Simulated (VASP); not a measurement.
# Li4TaMn3As4 (a cell with a defect) in VASP: single point with PBE

Aim: the single point of Li4TaMn3As4 (a cell with a defect) with PBE.

Program: VASP 6.6.1. These are calculated values, not measurements. Logs are shortened: lines on timing, memory, paths and dates and some standing lists are left out, and cuts for length are marked.

### Step 1. Starting point

The cell holds a defect, 12 atoms: a = 7.764 Å, b = 4.404 Å, c = 7.563 Å, α = 90.86°, β = 115.33°, γ = 91.39°.

The cell was built by a generator and needn't be a form met in nature.

### Step 2. Single point, PBE

INCAR

```
SYSTEM = Li4TaMn3As4
  ALGO = Fast
  EDIFF = 1E-7
  ENCUT = 520
  GGA = PE
  ISIF = 2
  ISMEAR = -1
  LASPH = .True.
  LCHARG = .False.
  LREAL = .False.
  LWAVE = .False.
  NBANDS = 53
  NELM = 100
  PREC = Accurate
  SIGMA = 0.1
```

KPOINTS

```
Automatic mesh
0
Gamma
  3 4 3
  0.5 0.5 0.5
```

POSCAR

```
Li4TaMn3As4
1.0
    4.1884960000     -0.0955720000     -6.5364250000
   -0.0779210000      4.4028620000      0.0121780000
    4.0090960000     -0.0602700000      6.4126540000
Mn Ta As Li
3 1 4 4
Direct
    0.9970480000      0.0006420000      0.9973340000
    0.4992570000      0.0171870000      0.5042120000
    0.7589470000      0.5007120000      0.7514950000
    0.2487460000      0.5043320000      0.2451980000
    0.1251960000      0.4929390000      0.8767610000
    0.6098400000      0.4982840000      0.3745780000
    0.1216550000      0.0013520000      0.3700580000
    0.6318950000      0.0047760000      0.8736560000
    0.2613120000      0.9994450000      0.7538800000
    0.7485660000      0.0029310000      0.2496400000
    0.0013990000      0.4896190000      0.4984840000
    0.5003090000      0.5064170000      0.0043470000
```

Potentials or basis: VASP PAW PBE potentials, release 64 (Mn_pv, Ta_pv, As, Li_sv).

The run is started by

```
$ cat potpaw_PBE.64/Mn_pv/POTCAR potpaw_PBE.64/Ta_pv/POTCAR potpaw_PBE.64/As/POTCAR potpaw_PBE.64/Li_sv/POTCAR > POTCAR
$ mpirun -np 1 vasp_std > vasp.out
```

OUTCAR:

```text
SYSTEM = Li4TaMn3As4
   EDIFF = 1E-7
   ENCUT = 520
   GGA = PE
   ISIF = 2
   ISMEAR = -1
   LASPH = .True.
   LREAL = .False.
   NELM = 100
   PREC = Accurate

 ion  position               nearest neighbor table
   1  0.997  0.001  0.997-   7 2.56   8 2.58   5 2.69   5 2.76   3 2.91   4 2.96   3 3.02   4 3.05

   2  0.499  0.017  0.504-   8 2.53   6 2.62   7 2.66   6 2.77   3 2.92   4 3.02   4 3.05   3 3.14

   3  0.759  0.501  0.751-   6 2.58   5 2.59   8 2.71   8 2.75   1 2.91   2 2.92   1 3.02   2 3.14

   4  0.249  0.504  0.245-   5 2.53   6 2.54   7 2.74   7 2.74   1 2.96   2 3.02   2 3.05   1 3.05

   5  0.125  0.493  0.877-   4 2.53   3 2.59  11 2.60  12 2.65   1 2.69   9 2.76   1 2.76
   6  0.610  0.498  0.375-   4 2.54  12 2.56   3 2.58   2 2.62   2 2.77
   7  0.122  0.001  0.370-   1 2.56   9 2.63  10 2.64   2 2.66  11 2.69   4 2.74   4 2.74
   8  0.632  0.005  0.874-   2 2.53   1 2.58  10 2.59   9 2.62   3 2.71   3 2.75
   9  0.261  0.999  0.754-   8 2.62   7 2.63   5 2.76
  10  0.749  0.003  0.250-   8 2.59   7 2.64
  11  0.001  0.490  0.498-   5 2.60   7 2.69
  12  0.500  0.506  0.004-   6 2.56   5 2.65

  LATTYP: Found a triclinic cell.
 ALAT       =     8.8084816078
 B/A-ratio  =     2.2406661430
 C/A-ratio  =     0.4999236527
 COS(alpha) =     0.0019854099
 COS(beta)  =     0.5128052217
 COS(gamma) =     0.8034875389

  Lattice vectors:

 A1 = (   4.0870170000,  -4.4631320000,   6.4004760000)
 A2 = (   3.8296960000,  -0.0249680000,  19.3617330000)
 A3 = (   0.0779210000,  -4.4028620000,  -0.0121780000)

Analysis of symmetry for initial positions (statically):
=====================================================================
 Subroutine PRICEL returns:
 Original cell was already a primitive cell.

 Routine SETGRP: Setting up the symmetry group for a
 triclinic supercell.

 Subroutine GETGRP returns: Found  1 space group operations
 (whereof  1 operations were pure point group operations)
 out of a pool of  2 trial point group operations.

The static configuration has the point symmetry C_1 .

Analysis of symmetry for dynamics (positions and initial velocities):
=====================================================================
 Subroutine PRICEL returns:
 Original cell was already a primitive cell.

 Routine SETGRP: Setting up the symmetry group for a
 triclinic supercell.

 Subroutine GETGRP returns: Found  1 space group operations
 (whereof  1 operations were pure point group operations)
 out of a pool of  2 trial point group operations.

The dynamic configuration has the point symmetry C_1 .

 Subroutine INISYM returns: Found  1 space group operations
 (whereof  1 operations are pure point group operations),
 and found     1 'primitive' translations

----------------------------------------------------------------------------------------

                                     Primitive cell

  volume of cell :     233.5558

  direct lattice vectors                    reciprocal lattice vectors
     4.188496000 -0.095572000 -6.536425000     0.120890893  0.002348489 -0.075557117
    -0.077921000  4.402862000  0.012178000     0.004310836  0.227202833 -0.000559681
     4.009096000 -0.060270000  6.412654000     0.123216028  0.001962346  0.078927287

  length of vectors
     7.763857580  4.403568300  7.562976566     0.142579807  0.227244415  0.146340552

  position of ions in fractional coordinates (direct lattice)
     0.997048000  0.000642000  0.997334000
     0.499257000  0.017187000  0.504212000
     0.758947000  0.500712000  0.751495000
     0.248746000  0.504332000  0.245198000
     0.125196000  0.492939000  0.876761000
     0.609840000  0.498284000  0.374578000
     0.121655000  0.001352000  0.370058000
     0.631895000  0.004776000  0.873656000
     0.261312000  0.999445000  0.753880000
     0.748566000  0.002931000  0.249640000
     0.001399000  0.489619000  0.498484000
     0.500309000  0.506417000  0.004347000

  ion indices of the primitive-cell ions
   primitive index   ion index
                 1           1
                 2           2
                 3           3
                 4           4
                 5           5
                 6           6
                 7           7
                 8           8
                 9           9
                10          10
                11          11
                12          12

----------------------------------------------------------------------------------------

 KPOINTS: Automatic mesh

Automatic generation of k-mesh.
 Grid dimensions read from file:
 generate k-points for:    3    4    3

 Generating k-lattice:

  Cartesian coordinates                     Fractional coordinates (reciprocal lattice)
     0.040296964  0.000782830 -0.025185706     0.333333333  0.000000000  0.000000000
     0.001077709  0.056800708 -0.000139920     0.000000000  0.250000000 -0.000000000
     0.041072009  0.000654115  0.026309096    -0.000000000  0.000000000  0.333333333

  Length of vectors
     0.047526602  0.056811104  0.048780184

  Shift w.r.t. Gamma in fractional coordinates (k-lattice)
     0.500000000  0.500000000  0.500000000

 Subroutine IBZKPT returns following result:
 ===========================================

 Found     18 irreducible k-points:

 Following reciprocal coordinates:
            Coordinates               Weight
  0.166667  0.125000  0.166667      2.000000
  0.500000  0.125000  0.166667      2.000000
 -0.166667  0.125000  0.166667      2.000000
  0.166667  0.375000  0.166667      2.000000
  0.500000  0.375000  0.166667      2.000000
 -0.166667  0.375000  0.166667      2.000000
[... 10 lines left out ...]
  0.500000  0.375000  0.500000      2.000000
 -0.166667  0.375000  0.500000      2.000000
   k-points           NKPTS =     18   k-points in BZ     NKDIM =     18   number of bands    NBANDS=     53
   number of dos      NEDOS =    301   number of ions     NIONS =     12
   total plane-waves  NPLWV = 120960
   dimension x,y,z NGX =    60 NGY =   36 NGZ =   56
   dimension x,y,z NGXF=   120 NGYF=   72 NGZF=  112
   ions per type =               3   1   4   4
   NGX,Y,Z   is equivalent  to a cutoff of  12.85, 13.59, 12.31 a.u.
   NGXF,Y,Z  is equivalent  to a cutoff of  25.70, 27.18, 24.62 a.u.
 SYSTEM =  Li4TaMn3As4
   PREC   = accura    normal or accurate (medium, high low for compatibility)
   ISTART =      0    job   : 0-new  1-cont  2-samecut
   ICHARG =      2    charge: 1-file 2-atom 10-const
   ISPIN  =      1    spin polarized calculation?
   LNONCOLLINEAR =      F non collinear calculations
   LSORBIT =      F    spin-orbit coupling
   LASPH  =      T    aspherical Exc in radial PAW
   ENCUT  =  520.0 eV  38.22 Ry    6.18 a.u.  14.44  8.19 14.06*2*pi/ulx,y,z
   NELM   =    100;   NELMIN=  2; NELMDL= -5     # of ELM steps
   EDIFF  = 0.1E-06   stopping-criterion for ELM
   LREAL  =      F    real-space projection
   EDIFFG = 0.1E-05   stopping-criterion for IOM
   NSW    =      0    number of steps for IOM
   IBRION =     -1    ionic relax: 0-MD 1-quasi-New 2-CG
   NFREE  =      0    steps in history (QN), initial steepest desc. (CG)
   ISIF   =      2    stress and relaxation
   ISYM   =      2    0-nonsym 1-usesym 2-fastsym
   POTIM  = 0.5000    time-step for ionic-motion
   TEBEG  =    0.0;   TEEND  =   0.0 temperature during run
   PSTRESS=    0.0 pullay stress
   NELECT =      82.0000    total number of electrons
   NUPDOWN=      -1.0000    fix difference up-down
   EMIN   =  10.00;   EMAX   =-10.00  energy-range for DOS
   EFERMI =   0.00;   METHOD = LEGACY
   ISMEAR =    -1;   SIGMA  =   0.10  broadening in eV -4-tet -1-fermi 0-gaus
   EFERMI_NEDOS =   21; number of points for ismear=-14 and -15
   IALGO  =     68    algorithm
   IMIX   =      4    mixing-type and parameters
     AMIX     =   0.40;   BMIX     =  1.00
     AMIX_MAG =   1.60;   BMIX_MAG =  1.00
  volume/ion in A,a.u.               =      19.46       131.34
  Fermi-wavevector in a.u.,A,eV,Ry     =   1.154913  2.182469 18.147776  1.333824
  Thomas-Fermi vector in A             =   2.291546
   LORBIT       =      0    0 simple, 1 ext, 2 COOP (PROOUT), +10 PAW based schemes
   GGA     = PE    functional components
   LHFCALC =     F    Hartree Fock is set to
   AEXX    =    0.0000 exact exchange contribution
   IVDW    =     0    specifies the selected vdW correction
   LEPSILON=     F    determine dielectric tensor
   LRPA    =     F    only Hartree local field effects (RPA)
 non-spin polarized calculation
 RMM-DIIS sequential band-by-band and
  energy-cutoff  :      520.00
  volume of cell :      233.56
 maximum number of plane-waves:      6309
 NGX is ok and might be reduce to    60
   NGX = 29   NGY = 17   NGZ = 29

 number of electron      82.0000004 magnetization

 Free energy of the ion-electron system (eV)
  ---------------------------------------------------
  ext. energy  EPLUGINS =         0.00000000
  ---------------------------------------------------
  free energy    TOTEN  =       -65.62231686 eV

  energy without entropy =      -65.11595954  energy(sigma->0) =      -65.36913820

 E-fermi :   3.6599     XC(G=0):  -9.4311

 val. band max:        3.6508118512   @ k =   0.1667  -0.1250   0.1667
 cond. band min:       3.6655576381   @ k =   0.1667   0.1250   0.5000
 fundamental gap:      0.0147457868
 Fermi energy:         3.6598798932

 k-point     1 :       0.1667    0.1250    0.1667
  band No.  band energies     occupation
      1     -44.1039      2.00000
      2     -44.0746      2.00000
      3     -44.0518      2.00000
      4     -44.0438      2.00000
      5     -44.0392      2.00000
      6     -44.0296      2.00000
[... 45 lines left out ...]
     52       6.0893      0.00000
     53       6.7812      0.00000
[... 950 lines left out ...]
     52       6.0108      0.00000
     53       6.8154      0.00000

------------------------ aborting loop because EDIFF is reached ----------------------------------------

  FORCE on cell =-STRESS in cart. coord.  units (eV):
  Direction    XX          YY          ZZ          XY          YZ          ZX
  --------------------------------------------------------------------------------------
  -------------------------------------------------------------------------------------
  Total      -15.5703273    -22.6453789    -13.8809599      0.8760105     -0.1086965      1.2379597
  in kB     -106.8114317   -155.3458254    -95.2224818      6.0093749     -0.7456507      8.4923229
  external PRESSURE =    -119.1265796 kB  Pullay stress =       0.0000000 kB

 VOLUME and BASIS-vectors are now :
 -----------------------------------------------------------------------------
  energy-cutoff  :      520.00
  volume of cell :      233.56
      direct lattice vectors                 reciprocal lattice vectors
     4.188496000 -0.095572000 -6.536425000     0.120890893  0.002348489 -0.075557117
    -0.077921000  4.402862000  0.012178000     0.004310836  0.227202833 -0.000559681
     4.009096000 -0.060270000  6.412654000     0.123216028  0.001962346  0.078927287

 POSITION                                       TOTAL-FORCE (eV/Angst)
 -----------------------------------------------------------------------------------
      8.17449     -0.15257     -0.12156        -0.194708     -0.019588     -0.129940
      4.11123     -0.00243     -0.02981        -0.056244     -0.085276     -0.016778
      6.15265      2.08674     -0.13563         0.019242     -0.035988      0.504142
      1.98560      2.18195     -0.04740         0.019413     -0.043377      1.193198
      4.00099      2.10553      4.81003        -0.800166      0.069446      1.008625
      4.01720      2.11302     -1.57807         1.047522      0.077763      0.882251
      1.99304     -0.02798      1.57788         0.153251     -0.013044     -1.364807
      6.14889     -0.09202      1.47218        -0.004893      0.039952     -2.129926
      4.03900      4.33001      3.13850        -0.063341     -0.022443      0.098056
      4.13597     -0.07368     -3.29205         0.019940     -0.027006      0.153248
      1.96618      2.12555      3.19342        -0.070784      0.084412      0.126133
      2.07351      2.18161     -3.23619        -0.069233     -0.024852     -0.324201
 -----------------------------------------------------------------------------------
    total drift:                                0.000771      0.001201     -0.001239

  FREE ENERGIE OF THE ION-ELECTRON SYSTEM (eV)
  ---------------------------------------------------
  free  energy   TOTEN  =       -65.6223168630 eV

  energy  without entropy=      -65.1159595415  energy(sigma->0) =      -65.36913820
```

It took 27 min on 1 thread of Intel Xeon Platinum 8259CL at 2.50GHz (Skylake/Cascade Lake), shared host; peak memory 0.48 GiB.

What came out:

| Quantity | Value |
| --- | --- |
| Free energy | -65.6223 eV |
| Largest force | 2.130 eV/Å |
| Band gap on the k mesh | none (metal or under the smearing width) |

Forces on the atoms (eV/Å):
```
Mn  -0.195 -0.020 -0.130
Mn  -0.056 -0.085 -0.017
Mn   0.019 -0.036  0.504
Ta   0.019 -0.043  1.193
As  -0.800  0.069  1.009
As   1.048  0.078  0.882
As   0.153 -0.013 -1.365
As  -0.005  0.040 -2.130
Li  -0.063 -0.022  0.098
Li   0.020 -0.027  0.153
Li  -0.071  0.084  0.126
Li  -0.069 -0.025 -0.324
```

Caveat: the cutoff is under 1.25 times the usual one of these potentials, so pressure, stress and relaxed cells hold a basis-set (Pulay) error. Spin polarisation is off, so any magnetic state and its effect on volume and gap are missing.
